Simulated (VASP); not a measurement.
VASP runs on InN (space group F-43m) share one base input (PBE GGA, plane waves, VASP's PBE PAW potentials (set 64)) and change the settings named in each case.

**KPOINTS**
```
Automatic
0
G
8 8 8
0 0 0
```

POSCAR:
```
InN
1
    0.0000000000     2.5372320000     2.5372320000
    2.5372320000     0.0000000000     2.5372320000
    2.5372320000     2.5372320000     0.0000000000
In N
1 1
Direct
  0.0000000000   0.0000000000   0.0000000000
  0.2500000000   0.2500000000   0.2500000000
```

### INCAR
```
ALGO = Normal
EDIFF = 1E-6
ENCUT = 400
GGA = PE
ISIF = 2
ISMEAR = 0
LASPH = T
LCHARG = F
LMAXMIX = 4
LREAL = F
LWAVE = F
NELM = 100
PREC = Accurate
SIGMA = 0.05
SYSTEM = InN
```

POTCAR, in this order: In_d N (PBE.64 set). Program: vasp_std.

| change | E(σ→0) (eV/atom) | pressure (GPa) | −TS (eV) |
|---|---|---|---|
| base run | -5.3434 | -3.76 | -0.0002 |
| SIGMA = 0.2 | -5.3435 | -3.76 | -0.0011 |
| SIGMA = 0.3 | -5.3436 | -3.76 | -0.0018 |
| ISMEAR = -1, SIGMA = 0.2 | -5.3430 | -3.71 | -0.0100 |
| ISMEAR = -1, SIGMA = 0.3 | -5.3401 | … | … |
| ISMEAR = 1, SIGMA = 0.1 | -5.3434 | -3.77 | 0.0004 |
| ISMEAR = 1, SIGMA = 0.2 | -5.3433 | -3.76 | 0.0007 |
| ISMEAR = -5, SIGMA removed | -5.3434 | -3.76 | 0.0000 |
| KPOINTS 1×1×1 Γ-centred mesh | -0.0839 | 61.08 | -0.0771 |
| KPOINTS 2×2×2 Γ-centred mesh | -4.7143 | 0.55 | -0.0096 |
| KPOINTS 3×3×3 Γ-centred mesh | -5.2287 | -2.65 | -0.0029 |
| KPOINTS 4×4×4 Γ-centred mesh | -5.3169 | -3.47 | -0.0012 |
| KPOINTS 5×5×5 Γ-centred mesh | -5.3362 | -3.66 | -0.0006 |

Task: Complete the blanks.

Result: 
- ISMEAR = -1, SIGMA = 0.3, pressure (GPa): -3.56
- ISMEAR = -1, SIGMA = 0.3, −TS (eV): -0.0387

Energies of different potentials or functionals have different zeros.  Unless said otherwise, spin-orbit coupling is left out, though it shifts the bands of the heavy elements here. At 400 eV the pressure can carry a Pulay error.

Left out are runs that ran out of time, are held back, or changed the cell or the kind of run, fixed moments of cells without a moment, rows past the twelfth, gaps on odd meshes, pressures of charged cells and columns that move by less than the noise.

The structure comes from a computed database's InN entry; how it stands against other phases isn't given here. The cell was not relaxed at this level, its lattice was scaled by up to 2.5 %.
